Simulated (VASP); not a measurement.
# From one sheet to two: 1T-TiS2 monolayer, part 5 of 7

What are the lattice, gap and band positions of 1T-TiS2 monolayer, and what does a second sheet change?

VASP 6.6.1; r2SCAN with rVV10, no spin polarisation; plane waves and PAW (Ti, S).

So far, gap on the k-mesh (eV): 0.182 in steps 2, 3 and 5.

### Step 7. A rigid stacking

System of this step: bilayer of 1T-TiS2 monolayer. The cell holds 6 atoms: 2 Ti and 4 S. Cell: a = 3.403 Å, b = 3.403 Å, c = 25.742 Å, α = 90.0°, β = 90.0°, γ = 120.0°. upper sheet same orientation, shifted by (0.00, 0.00). Vacuum lies along c.

Two rigid sheets are set at a typed distance in several high-symmetry stackings, to find where to start. The upper sheet is shifted or turned in the plane and never flipped over.

The input, INCAR:

```
SYSTEM = TiS2
PREC = Normal
ENCUT = 350
EDIFF = 1E-05
NELM = 120
ISMEAR = 0
SIGMA = 0.03
LREAL = .FALSE.
ALGO = Normal
METAGGA = R2SCAN
LUSE_VDW = .TRUE.
IVDW_NL = 2
BPARAM = 11.95
CPARAM = 0.0093
LASPH = .TRUE.
NBANDS = 22
LORBIT = 11
LWAVE = .FALSE.
LCHARG = .FALSE.
KPAR = 4
IDIPOL = 3
LDIPOL = .TRUE.
DIPOL = 0.5 0.5 0.5
```

The input, POSCAR:

```
TiS2
1.0
    3.4025475763      0.0000000000      0.0000000000
   -1.7012737881      2.9466926386      0.0000000000
    0.0000000000      0.0000000000     25.7424374952
Ti S
2 4
Direct
    0.0000000000      0.0000000000      0.3849911000
    0.0000000000      0.0000000000      0.6150089000
    0.3333333300      0.6666666700      0.3301940600
    0.6666666700      0.3333333300      0.4397881400
    0.3333333300      0.6666666700      0.5602118600
    0.6666666700      0.3333333300      0.6698059400
```

The input, KPOINTS:

```
Automatic mesh
0
Gamma
12 12 1
0 0 0
```

Potentials, in the order of the species: Ti and S (PBE family, release 64).

Started as:

```sh
$ mpirun -np 4 vasp_std
```

The log of the run:

```text
[banner, memory and clock lines left out]
running    4 mpi-ranks, on    1 nodes
 distrk:  each k-point on    1 cores,    4 groups
 distr:  one band on    1 cores,    1 groups

 POSCAR found type information on POSCAR TiS
 POSCAR found :  2 types and       6 ions
 [... a notice as in an earlier step ...]

 [... a notice as in an earlier step ...]

 LDA part: xc-table for (None), standard interpolation
 POSCAR, INCAR and KPOINTS ok, starting setup
 FFT: planning ... GRIDC
 FFT: planning ... GRID_SOFT
 FFT: planning ... GRID
 WAVECAR not read
 entering main loop
       N       E                     dE             d eps       ncg     rms          rms(c)
Total rVV10 correction in eV:      0.8621882    41.0300572
Total rVV10 correction in eV:      0.8621882    41.0300572
Total rVV10 correction in eV:      0.8621882    41.0300572
Total rVV10 correction in eV:      0.8621882    41.0300572
DAV:   1     0.218139601145E+03    0.21814E+03   -0.92137E+03   836   0.848E+02
DAV:   2    -0.352299489471E+02   -0.25337E+03   -0.24642E+03  1196   0.217E+02
DAV:   3    -0.768755737552E+02   -0.41646E+02   -0.40204E+02  1114   0.996E+01
DAV:   4    -0.783758148955E+02   -0.15002E+01   -0.14655E+01  1044   0.226E+01
DAV:   5    -0.784273286657E+02   -0.51514E-01   -0.51507E-01  1076   0.427E+00    0.257E+01
Total rVV10 correction in eV:      0.8763949    41.0316131
Total rVV10 correction in eV:      0.8763949    41.0316131
Total rVV10 correction in eV:      0.8763949    41.0316131
Total rVV10 correction in eV:      0.8763949    41.0316131
DAV:   6    -0.666203630103E+02    0.11807E+02   -0.52831E+01  1128   0.452E+01    0.144E+01
Total rVV10 correction in eV:      0.8685927    41.0337063
Total rVV10 correction in eV:      0.8685927    41.0337063
Total rVV10 correction in eV:      0.8685927    41.0337063
Total rVV10 correction in eV:      0.8685927    41.0337063
DAV:   7    -0.665445572129E+02    0.75806E-01   -0.22599E+01  1084   0.403E+01    0.110E+01
Total rVV10 correction in eV:      0.8730811    41.0311726
Total rVV10 correction in eV:      0.8730811    41.0311726
Total rVV10 correction in eV:      0.8730811    41.0311726
Total rVV10 correction in eV:      0.8730811    41.0311726
DAV:   8    -0.657579980371E+02    0.78656E+00   -0.10186E+01  1036   0.226E+01    0.428E+00
Total rVV10 correction in eV:      0.8741733    41.0317300
Total rVV10 correction in eV:      0.8741733    41.0317300
Total rVV10 correction in eV:      0.8741733    41.0317300
Total rVV10 correction in eV:      0.8741733    41.0317300
DAV:   9    -0.655609668367E+02    0.19703E+00   -0.19747E+00  1060   0.114E+01    0.124E+00
Total rVV10 correction in eV:      0.8749158    41.0313816
Total rVV10 correction in eV:      0.8749158    41.0313816
Total rVV10 correction in eV:      0.8749158    41.0313816
Total rVV10 correction in eV:      0.8749158    41.0313816
DAV:  10    -0.655455757306E+02    0.15391E-01   -0.82214E-02  1200   0.223E+00    0.913E-01
Total rVV10 correction in eV:      0.8759839    41.0313280
Total rVV10 correction in eV:      0.8759839    41.0313280
Total rVV10 correction in eV:      0.8759839    41.0313280
Total rVV10 correction in eV:      0.8759839    41.0313280
DAV:  11    -0.655452168982E+02    0.35883E-03   -0.46711E-03  1150   0.390E-01    0.689E-01
Total rVV10 correction in eV:      0.8808743    41.0310689
Total rVV10 correction in eV:      0.8808743    41.0310689
Total rVV10 correction in eV:      0.8808743    41.0310689
Total rVV10 correction in eV:      0.8808743    41.0310689
DAV:  12    -0.655474201368E+02   -0.22032E-02   -0.16621E-02  1134   0.707E-01    0.375E-01
Total rVV10 correction in eV:      0.8810570    41.0309843
Total rVV10 correction in eV:      0.8810570    41.0309843
Total rVV10 correction in eV:      0.8810570    41.0309843
Total rVV10 correction in eV:      0.8810570    41.0309843
DAV:  13    -0.655472280625E+02    0.19207E-03   -0.19045E-03  1120   0.329E-01    0.382E-01
Total rVV10 correction in eV:      0.8810568    41.0309525
Total rVV10 correction in eV:      0.8810568    41.0309525
Total rVV10 correction in eV:      0.8810568    41.0309525
Total rVV10 correction in eV:      0.8810568    41.0309525
DAV:  14    -0.655472746451E+02   -0.46583E-04   -0.10786E-04   942   0.849E-02    0.324E-01
Total rVV10 correction in eV:      0.8812972    41.0306410
Total rVV10 correction in eV:      0.8812972    41.0306410
Total rVV10 correction in eV:      0.8812972    41.0306410
Total rVV10 correction in eV:      0.8812972    41.0306410
DAV:  15    -0.655479843175E+02   -0.70967E-03   -0.10513E-03   842   0.172E-01    0.588E-02
Total rVV10 correction in eV:      0.8816141    41.0304712
Total rVV10 correction in eV:      0.8816141    41.0304712
Total rVV10 correction in eV:      0.8816141    41.0304712
Total rVV10 correction in eV:      0.8816141    41.0304712
DAV:  16    -0.655482893129E+02   -0.30500E-03   -0.27302E-04   920   0.120E-01    0.117E-01
Total rVV10 correction in eV:      0.8819294    41.0303839
Total rVV10 correction in eV:      0.8819294    41.0303839
Total rVV10 correction in eV:      0.8819294    41.0303839
Total rVV10 correction in eV:      0.8819294    41.0303839
DAV:  17    -0.655483740542E+02   -0.84741E-04   -0.48052E-05   838   0.507E-02    0.635E-02
Total rVV10 correction in eV:      0.8826673    41.0301709
Total rVV10 correction in eV:      0.8826673    41.0301709
Total rVV10 correction in eV:      0.8826673    41.0301709
Total rVV10 correction in eV:      0.8826673    41.0301709
DAV:  18    -0.655486463461E+02   -0.27229E-03   -0.19787E-04   900   0.898E-02    0.327E-02
Total rVV10 correction in eV:      0.8829397    41.0300833
Total rVV10 correction in eV:      0.8829397    41.0300833
Total rVV10 correction in eV:      0.8829397    41.0300833
Total rVV10 correction in eV:      0.8829397    41.0300833
DAV:  19    -0.655487984016E+02   -0.15206E-03   -0.49388E-05   768   0.532E-02    0.319E-02
Total rVV10 correction in eV:      0.8831031    41.0300567
Total rVV10 correction in eV:      0.8831031    41.0300567
Total rVV10 correction in eV:      0.8831031    41.0300567
Total rVV10 correction in eV:      0.8831031    41.0300567
DAV:  20    -0.655489741944E+02   -0.17579E-03   -0.52733E-05   750   0.318E-02    0.251E-02
Total rVV10 correction in eV:      0.8831163    41.0300575
Total rVV10 correction in eV:      0.8831163    41.0300575
Total rVV10 correction in eV:      0.8831163    41.0300575
Total rVV10 correction in eV:      0.8831163    41.0300575
DAV:  21    -0.655490271824E+02   -0.52988E-04   -0.23804E-05   678   0.280E-02    0.127E-02
Total rVV10 correction in eV:      0.8831276    41.0300626
Total rVV10 correction in eV:      0.8831276    41.0300626
Total rVV10 correction in eV:      0.8831276    41.0300626
Total rVV10 correction in eV:      0.8831276    41.0300626
DAV:  22    -0.655490433926E+02   -0.16210E-04   -0.27172E-06   436   0.141E-02    0.550E-03
Total rVV10 correction in eV:      0.8831027    41.0300668
Total rVV10 correction in eV:      0.8831027    41.0300668
Total rVV10 correction in eV:      0.8831027    41.0300668
Total rVV10 correction in eV:      0.8831027    41.0300668
DAV:  23    -0.655490609942E+02   -0.17602E-04   -0.14010E-06   418   0.967E-03    0.377E-03
Total rVV10 correction in eV:      0.8830781    41.0300920
Total rVV10 correction in eV:      0.8830781    41.0300920
Total rVV10 correction in eV:      0.8830781    41.0300920
Total rVV10 correction in eV:      0.8830781    41.0300920
DAV:  24    -0.655490770418E+02   -0.16048E-04   -0.22526E-06   462   0.123E-02    0.721E-03
Total rVV10 correction in eV:      0.8830813    41.0300897
Total rVV10 correction in eV:      0.8830813    41.0300897
Total rVV10 correction in eV:      0.8830813    41.0300897
Total rVV10 correction in eV:      0.8830813    41.0300897
DAV:  25    -0.655490868049E+02   -0.97632E-05   -0.13332E-06   418   0.813E-03
Total rVV10 correction in eV:      0.8830684    41.0300683
Total rVV10 correction in eV:      0.8830684    41.0300683
Total rVV10 correction in eV:      0.8830684    41.0300683
Total rVV10 correction in eV:      0.8830684    41.0300683
Total rVV10 correction in eV:      0.8830729    41.0300847
Total rVV10 correction in eV:      0.8830729    41.0300847
Total rVV10 correction in eV:      0.8830729    41.0300847
Total rVV10 correction in eV:      0.8830729    41.0300847
   1 F= -.65549087E+02 E0= -.65549081E+02  d E =-.123053E-04
```

It took 2.6 min on 4 MPI ranks of AMD EPYC 7R43, shared host; peak memory 1.2 GiB; 8.2 min of CPU time.

OUTCAR, selected parts (step 7):

```text
   k-points           NKPTS =     19   k-points in BZ     NKDIM =     19   number of bands    NBANDS=     22

   ENCUT  =  350.0 eV  25.72 Ry    5.07 a.u.   5.19  5.19 39.27*2*pi/ulx,y,z

   NELECT =      32.0000    total number of electrons

 E-fermi :  -1.6365

 k-point     1 :       0.0000    0.0000    0.0000
  band No.  band energies     occupation
    ...
     12      -2.6378      2.00000
     13      -1.7466      2.00000
     14      -1.7466      2.00000
     15      -1.6939      1.99321
     16      -1.6939      1.99320
     17      -1.1881      0.00000
     18      -1.1881      0.00000
     19      -1.1836      0.00000
     20      -1.1836      0.00000
     21      -0.5437      0.00000
    ...

  Total       -0.0836243     -0.0836243     -0.3124025     -0.0000000     -0.0000000      0.0000000
  in kB       -0.5191038     -0.5191038     -1.9392617     -0.0000000     -0.0000000      0.0000000
  external PRESSURE =      -0.9924897 kB  Pullay stress =       0.0000000 kB

 POSITION                                       TOTAL-FORCE (eV/Angst)
 -----------------------------------------------------------------------------------
      0.00000      0.00000      9.91061         0.000000      0.000000      0.031567
      0.00000      0.00000     15.83183         0.000000     -0.000000     -0.031567
     -0.00000      1.96446      8.50000         0.000000     -0.000000      0.001304
      1.70127      0.98223     11.32122         0.000000     -0.000000      0.022681
     -0.00000      1.96446     14.42122        -0.000000      0.000000     -0.022681
      1.70127      0.98223     17.24244        -0.000000      0.000000     -0.001304
 -----------------------------------------------------------------------------------
    total drift:                                0.000000     -0.000000     -0.000000

  FREE ENERGIE OF THE ION-ELECTRON SYSTEM (eV)
  ---------------------------------------------------
  free  energy   TOTEN  =       -65.5490868049 eV

  energy  without entropy=      -65.5490744997  energy(sigma->0) =      -65.54908065

 vacuum level on the upper side and lower side of the slab         4.133         4.133

[... 3 parts as in an earlier step ...]

[... 13 further parts left out ...]
```

Numbers from this step:

| Item | Value |
| --- | --- |
| electronic steps | 25 |
| electrons | 32 |
| free energy (TOTEN) | -65.5491 eV |
| Fermi energy | -1.637 eV |
| dipole moment | 0, 0, 0 e·Å |
| gap on the k-mesh | 0.1176 eV |
| least direct gap on the k-mesh | 0.5058 eV |

Energy at zero smearing: -65.54908 eV.

### Step 8. A rigid stacking

INCAR is that of step 7.

The input, POSCAR:

```
TiS2
1.0
    3.4025475763      0.0000000000      0.0000000000
   -1.7012737881      2.9466926386      0.0000000000
    0.0000000000      0.0000000000     25.7424374952
Ti S
2 4
Direct
    0.0000000000      0.0000000000      0.3849911000
    0.3333333300      0.6666666700      0.6150089000
    0.3333333300      0.6666666700      0.3301940600
    0.6666666700      0.3333333300      0.4397881400
    0.6666666700      0.3333333300      0.5602118600
    0.0000000000      1.0000000000      0.6698059400
```

KPOINTS is that of step 7.

Started as:

```sh
$ mpirun -np 4 vasp_std
```

The log of the run:

```text
[... set-up lines as in an earlier step ...]
 entering main loop
       N       E                     dE             d eps       ncg     rms          rms(c)
Total rVV10 correction in eV:      0.8629821    41.0300622
Total rVV10 correction in eV:      0.8629821    41.0300622
Total rVV10 correction in eV:      0.8629821    41.0300622
Total rVV10 correction in eV:      0.8629821    41.0300622
DAV:   1     0.220775411553E+03    0.22078E+03   -0.91926E+03   836   0.849E+02
DAV:   2    -0.343092420003E+02   -0.25508E+03   -0.24777E+03  1210   0.220E+02
DAV:   3    -0.769174890004E+02   -0.42608E+02   -0.41273E+02  1126   0.101E+02
DAV:   4    -0.782890277523E+02   -0.13715E+01   -0.13672E+01  1050   0.214E+01
DAV:   5    -0.783320518093E+02   -0.43024E-01   -0.43020E-01  1132   0.399E+00    0.258E+01
Total rVV10 correction in eV:      0.8781918    41.0314632
Total rVV10 correction in eV:      0.8781918    41.0314632
Total rVV10 correction in eV:      0.8781918    41.0314632
Total rVV10 correction in eV:      0.8781918    41.0314632
[...]
Total rVV10 correction in eV:      0.8868008    41.0300650
DAV:  18    -0.654353184121E+02   -0.43267E-04   -0.52495E-06   462   0.203E-02    0.127E-02
Total rVV10 correction in eV:      0.8868368    41.0300696
Total rVV10 correction in eV:      0.8868368    41.0300696
Total rVV10 correction in eV:      0.8868368    41.0300696
Total rVV10 correction in eV:      0.8868368    41.0300696
DAV:  19    -0.654354986264E+02   -0.18021E-03   -0.79224E-05   778   0.430E-02    0.146E-02
Total rVV10 correction in eV:      0.8868383    41.0300700
Total rVV10 correction in eV:      0.8868383    41.0300700
Total rVV10 correction in eV:      0.8868383    41.0300700
Total rVV10 correction in eV:      0.8868383    41.0300700
DAV:  20    -0.654354972269E+02    0.13995E-05   -0.30707E-06   498   0.132E-02
Total rVV10 correction in eV:      0.8867551    41.0300998
Total rVV10 correction in eV:      0.8867551    41.0300998
Total rVV10 correction in eV:      0.8867551    41.0300998
Total rVV10 correction in eV:      0.8867551    41.0300998
Total rVV10 correction in eV:      0.8868362    41.0300697
Total rVV10 correction in eV:      0.8868362    41.0300697
Total rVV10 correction in eV:      0.8868362    41.0300697
Total rVV10 correction in eV:      0.8868362    41.0300697
   1 F= -.65435497E+02 E0= -.65435447E+02  d E =-.100423E-03
```

Wall time 2.1 min (4 MPI ranks); peak memory 1.2 GiB.

From OUTCAR (step 8):

```text
  Total       -0.0918254     -0.0918254      0.6420108     -0.0000000     -0.0000000     -0.0000000
  in kB       -0.5700131     -0.5700131      3.9853295     -0.0000000     -0.0000000     -0.0000000
  external PRESSURE =       0.9484344 kB  Pullay stress =       0.0000000 kB

 POSITION                                       TOTAL-FORCE (eV/Angst)
 -----------------------------------------------------------------------------------
      0.00000      0.00000      9.91061        -0.000000      0.000000      0.050845
     -0.00000      1.96446     15.83183         0.000000     -0.000000     -0.050845
     -0.00000      1.96446      8.50000         0.000000     -0.000000     -0.011148
      1.70127      0.98223     11.32122        -0.000000     -0.000000     -0.292109
      1.70127      0.98223     14.42122         0.000000      0.000000      0.292109
      0.00000      0.00000     17.24244        -0.000000      0.000000      0.011148
 -----------------------------------------------------------------------------------
    total drift:                                0.000004      0.000005      0.001508

  FREE ENERGIE OF THE ION-ELECTRON SYSTEM (eV)
  ---------------------------------------------------
  free  energy   TOTEN  =       -65.4354972269 eV

  energy  without entropy=      -65.4353968035  energy(sigma->0) =      -65.43544702

[... 2 parts as in an earlier step ...]

[... 1 further part left out ...]
[key lines of the parts left out:]
E-fermi :  -1.6388
```

Energy at zero smearing: -65.43545 eV.

### Step 9. A rigid stacking

INCAR is that of step 8.

The input, POSCAR:

```
TiS2
1.0
    3.4025475763      0.0000000000      0.0000000000
   -1.7012737881      2.9466926386      0.0000000000
    0.0000000000      0.0000000000     25.7424374952
Ti S
2 4
Direct
    0.0000000000      0.0000000000      0.3849911000
    0.6666666700      0.3333333300      0.6150089000
    0.3333333300      0.6666666700      0.3301940600
    0.6666666700      0.3333333300      0.4397881400
    1.0000000000      0.0000000000      0.5602118600
    0.3333333300      0.6666666700      0.6698059400
```

KPOINTS is that of step 8.

Started as:

```sh
$ mpirun -np 4 vasp_std
```

The log of the run:

```text
[... set-up lines as in an earlier step ...]
 entering main loop
       N       E                     dE             d eps       ncg     rms          rms(c)
Total rVV10 correction in eV:      0.8623245    41.0300624
Total rVV10 correction in eV:      0.8623245    41.0300624
Total rVV10 correction in eV:      0.8623245    41.0300624
Total rVV10 correction in eV:      0.8623245    41.0300624
DAV:   1     0.220332935153E+03    0.22033E+03   -0.91969E+03   836   0.849E+02
DAV:   2    -0.344593368740E+02   -0.25479E+03   -0.24763E+03  1206   0.219E+02
DAV:   3    -0.770830314327E+02   -0.42624E+02   -0.41939E+02  1108   0.101E+02
DAV:   4    -0.783748486990E+02   -0.12918E+01   -0.12600E+01  1042   0.210E+01
DAV:   5    -0.784159384415E+02   -0.41090E-01   -0.41060E-01  1110   0.391E+00    0.257E+01
Total rVV10 correction in eV:      0.8767130    41.0315274
Total rVV10 correction in eV:      0.8767130    41.0315274
Total rVV10 correction in eV:      0.8767130    41.0315274
Total rVV10 correction in eV:      0.8767130    41.0315274
[...]
Total rVV10 correction in eV:      0.8839622    41.0300733
DAV:  22    -0.655241553249E+02   -0.29797E-04   -0.86040E-06   530   0.196E-02    0.806E-03
Total rVV10 correction in eV:      0.8839440    41.0300857
Total rVV10 correction in eV:      0.8839440    41.0300857
Total rVV10 correction in eV:      0.8839440    41.0300857
Total rVV10 correction in eV:      0.8839440    41.0300857
DAV:  23    -0.655241752141E+02   -0.19889E-04   -0.38290E-06   436   0.133E-02    0.132E-02
Total rVV10 correction in eV:      0.8839157    41.0300976
Total rVV10 correction in eV:      0.8839157    41.0300976
Total rVV10 correction in eV:      0.8839157    41.0300976
Total rVV10 correction in eV:      0.8839157    41.0300976
DAV:  24    -0.655241851593E+02   -0.99452E-05   -0.11497E-06   418   0.877E-03
Total rVV10 correction in eV:      0.8838898    41.0301032
Total rVV10 correction in eV:      0.8838898    41.0301032
Total rVV10 correction in eV:      0.8838898    41.0301032
Total rVV10 correction in eV:      0.8838898    41.0301032
Total rVV10 correction in eV:      0.8839048    41.0301022
Total rVV10 correction in eV:      0.8839048    41.0301022
Total rVV10 correction in eV:      0.8839048    41.0301022
Total rVV10 correction in eV:      0.8839048    41.0301022
   1 F= -.65524185E+02 E0= -.65524143E+02  d E =-.838411E-04
```

It took 2.5 min on 4 MPI ranks; peak memory 1.2 GiB.

From OUTCAR (step 9):

```text
  Total       -0.0570613     -0.0570613     -0.0334060     -0.0000000      0.0000000      0.0000000
  in kB       -0.3542121     -0.3542121     -0.2073701     -0.0000000      0.0000000      0.0000000
  external PRESSURE =      -0.3052648 kB  Pullay stress =       0.0000000 kB

 POSITION                                       TOTAL-FORCE (eV/Angst)
 -----------------------------------------------------------------------------------
      0.00000      0.00000      9.91061         0.000000     -0.000000      0.001485
      1.70127      0.98223     15.83183         0.000000      0.000000     -0.001485
     -0.00000      1.96446      8.50000        -0.000000      0.000000      0.006939
      1.70127      0.98223     11.32122         0.000000     -0.000000     -0.025503
      0.00000      0.00000     14.42122        -0.000000      0.000000      0.025503
     -0.00000      1.96446     17.24244         0.000000     -0.000000     -0.006939
 -----------------------------------------------------------------------------------
    total drift:                                0.000026     -0.000006      0.000340

  FREE ENERGIE OF THE ION-ELECTRON SYSTEM (eV)
  ---------------------------------------------------
  free  energy   TOTEN  =       -65.5241851593 eV

  energy  without entropy=      -65.5241013182  energy(sigma->0) =      -65.52414324

[... 2 parts as in an earlier step ...]

[... 1 further part left out ...]
[key lines of the parts left out:]
E-fermi :  -1.6450
```

Energy at zero smearing: -65.52414 eV.

(Continued in part 6 of 7.)

[Lines on the potential files, build, host, timing and source positions are cut from VASP's logs without a mark.]

[Logs are printed without paths, hosts, clocks, repeated set-up lines and the standing remarks that a program may print on its own settings, such as how far it seeks lower states.]

[Hosts, paths, dates, database ids (printed as entryN), source tags and the programs' standing remarks are cut or masked in the printed files.]

[Runs that stopped without an error message from VASP are left out.]

[In band tables of VASP the shares of atoms and orbitals are scaled to a sum of 1 inside the atoms' spheres.]
